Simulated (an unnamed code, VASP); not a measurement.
# NiSe2 (2H NiSe2 monolayer) in two plane-wave programs

Wanted: the spread between two codes on one cell, functional and k mesh. Of the first pair: The structure shown is the start of the unnamed-code relaxation below; VASP solves that cell, so the two are compared at the walk's first step.

Main program and level: unnamed code; plane waves, with VASP 6.6.1 beside it; PBE.

**1. The structure**

The cell holds 3 atoms: 1 Ni and 2 Se. Cell: a = 3.545 Å, b = 3.545 Å, c = 16.160 Å, α = 90.0°, β = 90.0°, γ = 120.0°. As first built, before any earlier steps moved the atoms or strained the cell (in the runner's words): own sheet built from covalent radii; start for a relaxation. Vacuum lies along c.

**2. The unnamed code: relaxation, PBE**

The unnamed code runs on its default PAW (the set named soft_2) files.

The two programs are compared at the cell with which this relaxation starts, whose forces are those of its first step.

Input file input.yaml:

```yaml
crystal:
  lattice:
    - [3.5445817519, 0.0, 0.0]
    - [-1.772290876, 3.0696978429, 0.0]
    - [0.0, 0.0, 16.16]
  atoms:
    - { symbol: Ni, position: [0.0, 0.0, 0.5] }
    - { symbol: Se, position: [0.3333333333, 0.6666666667, 0.5795574469] }
    - { symbol: Se, position: [0.3333333333, 0.6666666667, 0.4204425531] }
kpoints:
  mp_grid: { grid: [8, 8, 1] }
scf:
  occupations: { method: fermi_dirac, width: 0.05 }
  max_iter: 100
hamiltonian:
  xc: pbe
relax:
  adjacent_minimum: "off"
  f_tol: 0.01
  max_steps: 60
  cell: { fix: [c, alpha, beta] }
```

Started as:

```
dft run input.yaml --threads 4 --pin off --max-ram 10240MiB --backend cpu --events-out ev --progress --plain --runs-dir out
```

Numbers of over 12 decimals in the logs are rounded to 6 here.

The log of the run:

```text
Engine: dft, aarch64-unknown-linux-gnu
Pseudopotentials: kind: paw
Pseudopotential: Ni, paw, valence charge 18, recommended cutoff 420 eV (normal), Ni.paw
Pseudopotential: Se, paw, valence charge 16, recommended cutoff 420 eV (normal), Se.paw
Functional definition: PBE
  parameter kappa = 0.804
  parameter beta = 0.066725
  exchange = pbe_x(kappa = kappa, mu = beta*pi^2/3)
  correlation = pbe_c(beta = beta)
Crystal: 3 atoms, lattice volume = 175.834 Å³
Basis set: ecut = 420 eV, 3421 PW (Γ), exchange–correlation on 48×48×240 points (8 copies of the dense FFT grid, shifted against one another)
Bands: 30, of which v1, the nominal top of the filled ones, is band 25 counted from 1 (24 counted from 0)
Symmetry: 12 space group operations
Space group: P-6m2 (ITA 187), of the structure as read, at distance tolerance 5.6e-5 Å
k-points: 10 of 64 (time reversal used)
Non-local potential: Ni, projectors of the file, l = 0: 3, l = 1: 2, l = 2: 3, l = 3: 1
Non-local potential: Se, projectors of the file, l = 0: 2, l = 1: 2, l = 2: 3, l = 3: 1
PAW form: soft (Blöchl's): semilocal exchange-correlation on the pseudo side does not see the compensation charge
PAW one-centre angular grid: Ni, 590 points (default); XC on 64 Gauss nodes
PAW one-centre angular grid: Se, 590 points (default); XC on 64 Gauss nodes
Initial density: superposition of atomic densities (neutral atoms: chi_scale 0, normalization atom), corrected by the library's trained network
Initial wavefunctions: pseudopotential atomic-orbital guess
Functional: x = pbe(κ = 0.804, μ = 0.219515), c = pbe(β = 0.066725)
SCF iter   1: F=—  HF=-16778.131425 eV  |F-HF|=—  |Δ(HF+E_count)|=         —  Δρ=4.06e-3  dr2=2.33e-2  ethr=1.77e-3  ⟨swp⟩=8.2  Hψ=1336  notcnv=0
preconditioner: auto → LDOS  [metal: Δε(μ)=0.072 eV  Ē_g=8.408 eV  σ=0.050 eV  W_gap=0.34  n_scr=40 (ndim 8)  ℏωp=13.1 eV  f_vac=0.646  D(μ)=2.55/eV (n_scr^D=8)  β→1.0]
SCF iter   2: F=—  HF=-16778.129334 eV  |F-HF|=—  |Δ(HF+E_count)|=   2.09e-3  Δρ=1.26e-3  dr2=6.59e-3  ethr=4.67e-5  ⟨swp⟩=2.8  Hψ=553  notcnv=0
SCF iter   3: F=—  HF=-16778.130434 eV  |F-HF|=—  |Δ(HF+E_count)|=   1.10e-3  Δρ=2.11e-3  dr2=5.36e-3  ethr=1.32e-5  ⟨swp⟩=3.0  Hψ=643  notcnv=0
SCF iter   4: F=—  HF=-16778.129592 eV  |F-HF|=—  |Δ(HF+E_count)|=   8.42e-4  Δρ=2.71e-4  dr2=7.99e-5  ethr=1.07e-5  ⟨swp⟩=2.0  Hψ=404  notcnv=0
SCF iter   5: F=—  HF=-16778.130132 eV  |F-HF|=—  |Δ(HF+E_count)|=   5.40e-4  Δρ=2.07e-4  dr2=5.72e-5  ethr=1.60e-7  ⟨swp⟩=2.2  Hψ=493  notcnv=0
SCF iter   6: F=—  HF=-16778.130203 eV  |F-HF|=—  |Δ(HF+E_count)|=   7.10e-5  Δρ=2.12e-5  dr2=6.48e-7  ethr=1.14e-7  ⟨swp⟩=2.0  Hψ=393  notcnv=0
SCF iter   7: F=-16778.130206 eV  HF=-16778.130205 eV  |F-HF|=7.29e-7  |Δ(HF+E_count)|=   2.27e-6  Δρ=7.39e-6  dr2=8.16e-8  ethr=2.00e-10  ⟨swp⟩=5.8  Hψ=1338  notcnv=0
SCF 1 converged in 7 iterations: F = -16778.130206 eV  dr2 = 8.16e-8
  greatest PAW one-centre occupation: 1.001 electrons in one spin orbital (limit 2), on the Ni atom at site 0 (counted from 0), in its partial waves of l = 1
relax step   1: F+E_penalty+E_count = -16778.13020607 eV  Δ(F+E_penalty+E_count) = +0.000e0 eV  max|allowed force component| = 4.616e-2 eV/Å  Δτ_max = 0.0000 Å  P = -0.090 GPa  Ω = 175.834 Å³  fix = [c, alpha, beta]  reactions: c +0.108 GPa  (7 SCF iters, dr2 threshold 1.00e-7 eV, accepted)
[...]
relax step   2: F+E_penalty+E_count = -16778.13179553 eV  Δ(F+E_penalty+E_count) = -1.589e-3 eV  max|allowed force component| = 3.079e-2 eV/Å  Δτ_max = 0.0064 Å  P = -0.054 GPa  Ω = 174.746 Å³  energy of the carried Pulay correction = +4.955e-5 eV  fix = [c, alpha, beta]  reactions: c +0.072 GPa  (6 SCF iters, dr2 threshold 1.33e-7 eV, accepted)
[...]
relax step   3: F+E_penalty+E_count = -16778.13286814 eV  Δ(F+E_penalty+E_count) = -1.073e-3 eV  max|allowed force component| = 3.702e-3 eV/Å  Δτ_max = 0.0118 Å  P = -0.002 GPa  Ω = 172.894 Å³  energy of the carried Pulay correction = +1.346e-4 eV  fix = [c, alpha, beta]  reactions: c -0.010 GPa  (7 SCF iters, dr2 threshold 5.93e-8 eV, accepted)
[...]
relax step   4: F+E_penalty+E_count = -16778.13273375 eV  Δ(F+E_penalty+E_count) = +1.344e-4 eV  max|allowed force component| = 3.695e-3 eV/Å  Δτ_max = 0.0000 Å  P = -0.001 GPa  Ω = 172.894 Å³  fix = [c, alpha, beta]  reactions: c -0.009 GPa  stress off target by 2.97e-3 GPa on what of the cell is left free  SCF on the basis re-selected at this cell (its energy is not comparable with the rows above)  (7 SCF iters)
basis re-selected at this cell: Δ(F+E_penalty+E_count) = +1.344e-4 eV, ΔP = +0.001 GPa vs the last step (what re-selecting the basis moved, of the pressure what is left beyond the Pulay correction that the steps carried, after the strain that the cell walked since its last selection, with what the two solves' SCF thresholds leave and, on support functions, any second-order correction that the steps lacked; it is no m [...]
SCF converged after 7 iterations
Free energy (F): -16778.132734 eV
Harris-Foulkes:  -16778.132734 eV  (|F-HF|=3.09e-10)
Internal energy: -16778.112145 eV  (E = F + TS)
E sigma→0 (E₀):  -16778.122439 eV
Entropy (-TS):   -0.020589 eV (-6.863 meV/atom)
Fermi energy:    0.819173 eV
--- Per-component energies (eV) ---
  E_band       = -1632.935536
  E_kinetic    = 517.968243
  E_local      = -41372.312485  (includes V_loc(G=0)·N_el)
  E_nonlocal   = -549.830020
  E_hartree    = 20085.318020
  E_xc         = -291.681385
  E_vxc        = -303.682306  (∫ρ·V_xc dr)
  E_paw        = -5456.891337  (= ΣΔE_a)
  E_vpaw       = -95.714896  (= ΣTr[D̂ρ^β])
  E_aug_tail   = -0.000666  (compensation charges beyond the density's cutoff)
  E_ewald      = 10289.317484
  E_smearing   = -0.020589  (= −TS)
  E_closure    = 0.000000  (closes the sum)
  Σ components = -16778.132734   (vs F -16778.132734, Δ=0.00e0)
--- Forces (eV/Å), atoms counted from 1 ---
  atom   1  Ni    -0.00000000     0.00000000     0.00000000
  atom   2  Se     0.00000000    -0.00000000    -0.00369476
  atom   3  Se     0.00000000    -0.00000000     0.00369476
  max |Σ_I F_I| component: 2.18e-16 eV/Å
--- Stress (GPa, compression-positive) ---
        0.002967       0.000000       0.000000
        0.000000       0.002967       0.000000
        0.000000       0.000000      -0.008634
  P = ⅓ Tr σ = -0.0009 GPa (-0.009 kbar)
--- Relaxed structure (3 steps of the walk, 3 accepted, 1 SCFs on fresh bases) ---
  F+E_penalty+E_count = -16778.13273375 eV   max|allowed force component| = 3.695e-3 eV/Å   (the final SCF, on the basis selected at the relaxed cell)
  cell:  # Å, volume = 172.8941 Å³
    - [3.514828, 2.8625167956205344e-11, 0.0]
    - [-1.757414, 3.043931, 0.0]
    - [0.0, 0.0, 16.16]
  atoms:
    - { symbol: Ni, position: [0.0, -2.878355989888597e-17, 0.500000] }
    - { symbol: Se, position: [0.333333, 0.666667, 0.580687] }
    - { symbol: Se, position: [0.333333, 0.666667, 0.419313] }
```

Wall time 3.8 s (4 threads of Arm Neoverse V2, shared host); peak memory 0.45 GiB.

**3. VASP: single point, PBE, start cell, pair 1**

The same cell, functional, mesh and smearing now go to VASP, with its own data sets.

Lines of VASP's logs that name or quote its potential files are left out.

Input file INCAR:

```
SYSTEM = NiSe2
PREC = Accurate
ENCUT = 520
EDIFF = 1E-06
NELM = 120
ISMEAR = -1
SIGMA = 0.05
LREAL = .FALSE.
ALGO = Normal
GGA = PE
NBANDS = 17
LASPH = .TRUE.
LORBIT = 11
LWAVE = .FALSE.
LCHARG = .FALSE.
ISIF = 2
GGA_COMPAT = .FALSE.
```

Input file POSCAR:

```
NiSe2
1.0
    3.5445820000      0.0000000000      0.0000000000
   -1.7722910000      3.0696980000      0.0000000000
    0.0000000000      0.0000000000     16.1600000000
Ni Se
1 2
Direct
    0.0000000000      0.0000000000      0.5000000000
    0.3333332790      0.6666665581      0.5795574257
    0.3333332790      0.6666665581      0.4204425743
```

Input file KPOINTS:

```
Automatic mesh
0
Gamma
8 8 1
0 0 0
```

The projector-augmented-wave data sets are Ni and Se (PBE family, release 64).

Started as:

```
mpirun -np 1 vasp_std
```

The log of the run:

```text
[banner, memory and clock lines left out]
running    1 mpi-ranks, on    1 nodes
 distrk:  each k-point on    1 cores,    1 groups
 distr:  one band on    1 cores,    1 groups

 POSCAR found type information on POSCAR NiSe
 POSCAR found :  2 types and       3 ions
 LDA part: xc-table for (Slater+PW92), standard interpolation
 POSCAR, INCAR and KPOINTS ok, starting setup
 FFT: planning ... GRIDC
 FFT: planning ... GRID_SOFT
 FFT: planning ... GRID
 WAVECAR not read
 entering main loop
       N       E                     dE             d eps       ncg     rms          rms(c)
DAV:   1     0.141326014847E+03    0.14133E+03   -0.81545E+03   340   0.102E+03
DAV:   2     0.111648421342E+01   -0.14021E+03   -0.13549E+03   437   0.221E+02
DAV:   3    -0.136050609603E+02   -0.14722E+02   -0.14502E+02   389   0.771E+01
DAV:   4    -0.139851156878E+02   -0.38005E+00   -0.37941E+00   463   0.140E+01
DAV:   5    -0.139923279656E+02   -0.72123E-02   -0.72114E-02   492   0.170E+00    0.136E+01
DAV:   6    -0.197510333740E+02   -0.57587E+01   -0.68613E+01   354   0.125E+02    0.250E+01
DAV:   7    -0.137945688748E+02    0.59565E+01   -0.73275E+00   418   0.680E+01    0.101E+01
DAV:   8    -0.130390516069E+02    0.75552E+00   -0.84327E+00   466   0.627E+01    0.688E+00
DAV:   9    -0.127432521371E+02    0.29580E+00   -0.27037E+00   443   0.210E+01    0.851E-01
DAV:  10    -0.127430957241E+02    0.15641E-03   -0.76408E-02   395   0.208E+00    0.598E-01
DAV:  11    -0.127381662011E+02    0.49295E-02   -0.90006E-03   434   0.929E-01    0.199E-01
DAV:  12    -0.127374997947E+02    0.66641E-03   -0.80812E-04   431   0.206E-01    0.160E-01
DAV:  13    -0.127371014078E+02    0.39839E-03   -0.21531E-03   405   0.585E-01    0.793E-02
DAV:  14    -0.127369784802E+02    0.12293E-03   -0.27429E-04   428   0.242E-01    0.301E-02
DAV:  15    -0.127369989768E+02   -0.20497E-04   -0.13109E-05   402   0.397E-02    0.174E-02
DAV:  16    -0.127370626308E+02   -0.63654E-04   -0.12146E-05   387   0.238E-02    0.122E-02
DAV:  17    -0.127371502013E+02   -0.87571E-04   -0.23036E-05   426   0.486E-02    0.595E-03
DAV:  18    -0.127371847476E+02   -0.34546E-04   -0.16956E-06   337   0.144E-02    0.293E-03
DAV:  19    -0.127372433194E+02   -0.58572E-04   -0.26178E-06   299   0.601E-03    0.151E-03
DAV:  20    -0.127372460450E+02   -0.27256E-05   -0.13905E-07   287   0.234E-03    0.133E-03
DAV:  21    -0.127372531496E+02   -0.71046E-05   -0.49127E-07   276   0.409E-03    0.573E-04
DAV:  22    -0.127372532962E+02   -0.14662E-06   -0.16714E-08   333   0.204E-03
   1 F= -.12737253E+02 E0= -.12726978E+02  d E =-.205504E-01
```

From OUTCAR (step 3):

```text
ion  position               nearest neighbor table
   1  0.000  0.000  0.500-   2 2.42   3 2.42   2 2.42   3 2.42   2 2.42   3 2.42
   2  0.333  0.667  0.580-   1 2.42   1 2.42   1 2.42   3 2.57
   3  0.333  0.667  0.420-   1 2.42   1 2.42   1 2.42   2 2.57

  LATTYP: Found a hexagonal cell.
 ALAT       =     3.5445820000
 C/A-ratio  =     4.5590707169

 Subroutine GETGRP returns: Found 12 space group operations
 (whereof 12 operations were pure point group operations)

The static configuration has the point symmetry D_3h.

 Found     10 irreducible k-points:

   k-points           NKPTS =     10   k-points in BZ     NKDIM =     10   number of bands    NBANDS=     17

   dimension x,y,z NGX =    28 NGY =   28 NGZ =  120
   dimension x,y,z NGXF=    56 NGYF=   56 NGZF=  240

   ENCUT  =  520.0 eV  38.22 Ry    6.18 a.u.   6.59  6.59 30.05*2*pi/ulx,y,z

   NELECT =      22.0000    total number of electrons

 k-points in reciprocal lattice and weights: Automatic mesh
   0.00000000  0.00000000  0.00000000       0.016
   0.12500000 -0.00000000  0.00000000       0.094
   0.25000000 -0.00000000  0.00000000       0.094
   0.37500000 -0.00000000  0.00000000       0.094
   0.50000000 -0.00000000  0.00000000       0.047
   0.12500000  0.12500000  0.00000000       0.094
   0.25000000  0.12500000  0.00000000       0.188
   0.37500000  0.12500000  0.00000000       0.188
   0.25000000  0.25000000  0.00000000       0.094
   0.37500000  0.25000000  0.00000000       0.094

 average (electrostatic) potential at core
       1 -92.8384       2 -60.4485       3 -60.4485

 E-fermi :  -1.0360

 k-point     1 :       0.0000    0.0000    0.0000
  band No.  band energies     occupation
    ...
      5      -4.7917      2.00000
      6      -3.9496      2.00000
      7      -3.9496      2.00000
      8      -2.8122      2.00000
      9      -1.7422      2.00000
     10      -0.5418      0.00010
     11      -0.5418      0.00010
     12      -0.2382      0.00000
     13      -0.2382      0.00000
     14       2.2175      0.00000
    ...

 k-point     2 :       0.1250   -0.0000    0.0000
  band No.  band energies     occupation
    ...
      6      -4.1098      2.00000
      7      -4.0593      2.00000
      8      -2.8956      2.00000
      9      -1.6242      1.99998
     10      -1.2482      1.97172
     11      -0.8748      0.07663
     12      -0.8705      0.07057
     13      -0.2201      0.00000
     14       2.7377      0.00000
     15       3.3927      0.00000
    ...

 k-point     3 :       0.2500   -0.0000    0.0000
  band No.  band energies     occupation
    ...
      7      -4.3064      2.00000
      8      -3.1310      2.00000
      9      -2.3011      2.00000
     10      -2.0048      2.00000
     11      -1.5472      1.99993
     12      -0.7433      0.00573
     13      -0.1858      0.00000
     14       3.3056      0.00000
     15       3.7888      0.00000
     16       4.1136      0.00000
    ...

  Total       -0.1295906     -0.1295906      0.1210215      0.0000000     -0.0000000      0.0000000
  in kB       -1.1808157     -1.1808156      1.1027350      0.0000000     -0.0000000      0.0000000
  external PRESSURE =      -0.4196321 kB  Pullay stress =       0.0000000 kB

  energy-cutoff  :      520.00
  volume of cell :      175.83
      direct lattice vectors                 reciprocal lattice vectors
     3.544582000  0.000000000  0.000000000     0.282120713  0.162882472  0.000000000
    -1.772291000  3.069698000  0.000000000     0.000000000  0.325764945  0.000000000
     0.000000000  0.000000000 16.160000000     0.000000000  0.000000000  0.061881188

 POSITION                                       TOTAL-FORCE (eV/Angst)
 -----------------------------------------------------------------------------------
      0.00000      0.00000      8.08000         0.000000     -0.000000      0.000000
     -0.00000      2.04647      9.36565        -0.000000     -0.000000      0.046975
     -0.00000      2.04647      6.79435         0.000000      0.000000     -0.046975
 -----------------------------------------------------------------------------------
    total drift:                                0.000000      0.000212     -0.000000

  FREE ENERGIE OF THE ION-ELECTRON SYSTEM (eV)
  ---------------------------------------------------
  free  energy   TOTEN  =       -12.7372532962 eV

  energy  without entropy=      -12.7167029392  energy(sigma->0) =      -12.72697812

 total charge
# of ion       s       p       d       tot
------------------------------------------
    1        0.421   0.512   8.402   9.334
    2        1.489   2.203   0.062   3.754
    3        1.489   2.203   0.062   3.754
--------------------------------------------------
tot          3.398   4.918   8.526  16.843

[... 3 further parts left out ...]
```

This run has no spin polarisation, so a moment on Ni, if there is one, isn't seen.

**4. Differences**

Known differences besides the potentials themselves: the data sets hold 50 valence electrons in the unnamed code (on its default PAW (the set named soft_2) files) and 22 in VASP; the cutoff is 420 eV in the unnamed code and 520 eV in VASP. Total energies have different zeros and are not compared.

Forces (eV/Å; atoms numbered as in POSCAR):

```csv
atom,"unnamed code x, y, z","VASP x, y, z"
Ni1,"0.000, 0.000, 0.000","0.000, 0.000, 0.000"
Se2,"0.000, 0.000, 0.046","0.000, 0.000, 0.047"
Se3,"0.000, 0.000, -0.046","0.000, 0.000, -0.047"
```

The forces differ by 0.4 meV/Å r.m.s., which is 1.7 % of the r.m.s. force of 0.022 eV/Å (both taken over all components). Where the cell holds vacuum, a pressure given here is an average over it and none of the material.

**5. The unnamed code: relaxation, PBE**

This run makes the geometry at which the two programs are then compared.

The structure compared here is the end of the unnamed-code relaxation.

This is the run of step 2 again, met here at its other cell.

**6. VASP: single point, PBE, cell relaxed in part, pair 2**

The same cell, functional, mesh and smearing now go to VASP, with its own data sets.

Changes to INCAR since step 3:

```diff
@@ -2,3 +2,3 @@
 PREC = Accurate
-ENCUT = 520
+ENCUT = 600
 EDIFF = 1E-06
```

Input file POSCAR:

```
NiSe2
1.0
    3.5148284144      0.0000000000      0.0000000000
   -1.7574142072      3.0439306968      0.0000000000
    0.0000000000      0.0000000000     16.1600000000
Ni Se
1 2
Direct
    0.0000000000      0.0000000000      0.5000000000
    0.3333333333      0.6666666667      0.5806872044
    0.3333333333      0.6666666667      0.4193127956
```

KPOINTS is that of step 3.

Started as:

```
mpirun -np 1 vasp_std
```

The log of the run:

```text
[... set-up lines as in an earlier step ...]
 entering main loop
       N       E                     dE             d eps       ncg     rms          rms(c)
DAV:   1     0.152479217074E+03    0.15248E+03   -0.88544E+03   340   0.115E+03
DAV:   2     0.328909904483E+01   -0.14919E+03   -0.14391E+03   421   0.234E+02
DAV:   3    -0.135547026286E+02   -0.16844E+02   -0.16606E+02   380   0.825E+01
DAV:   4    -0.140429312234E+02   -0.48823E+00   -0.48740E+00   454   0.163E+01
[...]
DAV:  20    -0.127382867385E+02   -0.82939E-05   -0.43343E-07   280   0.433E-03    0.119E-03
DAV:  21    -0.127382883976E+02   -0.16591E-05   -0.89377E-08   320   0.124E-03    0.622E-04
DAV:  22    -0.127382884921E+02   -0.94527E-07   -0.12373E-08   309   0.119E-03
   1 F= -.12738288E+02 E0= -.12728024E+02  d E =-.205281E-01
```

Hardware: 1 MPI rank of Intel Xeon Platinum 8488C (Sapphire Rapids), shared host.

Parts of OUTCAR (step 6):

```text
  Total        0.0698831      0.0698831     -0.0144042      0.0000000     -0.0000000      0.0000000
  in kB        0.6475935      0.6475935     -0.1334810      0.0000000     -0.0000000      0.0000000
  external PRESSURE =       0.3872354 kB  Pullay stress =       0.0000000 kB

 POSITION                                       TOTAL-FORCE (eV/Angst)
 -----------------------------------------------------------------------------------
      0.00000      0.00000      8.08000        -0.000000      0.000000      0.000000
     -0.00000      2.02929      9.38391         0.000000     -0.000000     -0.002891
     -0.00000      2.02929      6.77609         0.000000      0.000000      0.002891
 -----------------------------------------------------------------------------------
    total drift:                                0.000000     -0.000000     -0.000000

  FREE ENERGIE OF THE ION-ELECTRON SYSTEM (eV)
  ---------------------------------------------------
  free  energy   TOTEN  =       -12.7382884921 eV

  energy  without entropy=      -12.7177603507  energy(sigma->0) =      -12.72802442

[... 1 part as in an earlier step ...]

[... 2 further parts left out ...]
[key lines of the parts left out:]
E-fermi :  -1.0675
```

**7. Differences**

What differs besides the data sets and the points named for the pairs above, as far as they apply: the data sets hold 50 valence electrons in the unnamed code (on its default PAW (the set named soft_2) files) and 22 in VASP; the cutoff is 420 eV in the unnamed code and 600 eV in VASP; the unnamed code's pressure holds a Pulay correction, VASP's none. Total energies have different zeros and are not compared.

Both answers:

```csv
quantity,unnamed code,VASP,difference
pressure (GPa),0.00,0.04,-0.04
```

Where the cell holds vacuum, a pressure given here is an average over it and none of the material.

**8. Results**

```json
{"r.m.s. force difference (single point, PBE, start cell, pair 1)": "0.38 meV/Å", "difference in pressure (single point, PBE, cell relaxed in part, pair 2)": "-0.040 GPa"}
```

The difference in pressure is -0.040 GPa (single point, PBE, cell relaxed in part, pair 2), within the 1 GPa picked in this series as the mark of a large difference. The data sets hold unlike numbers of valence electrons (50 in the unnamed code and 22 in VASP), so part of the differences may come from the potentials. Such differences can come from data sets, numerical settings and the points named under the comparisons, not from the functional's error against experiment.

[Lines on the potential files, build, host, timing and source positions are cut from VASP's logs without a mark.]

[Logs are printed without paths, hosts, clocks, repeated set-up lines and the standing remarks that a program may print on its own settings, such as how far it seeks lower states.]

[Hosts, paths, dates, database ids (printed as entryN), source tags and the programs' standing remarks are cut or masked in the printed files.]

[VASP runs that did not converge can be left out without a line of their own.]
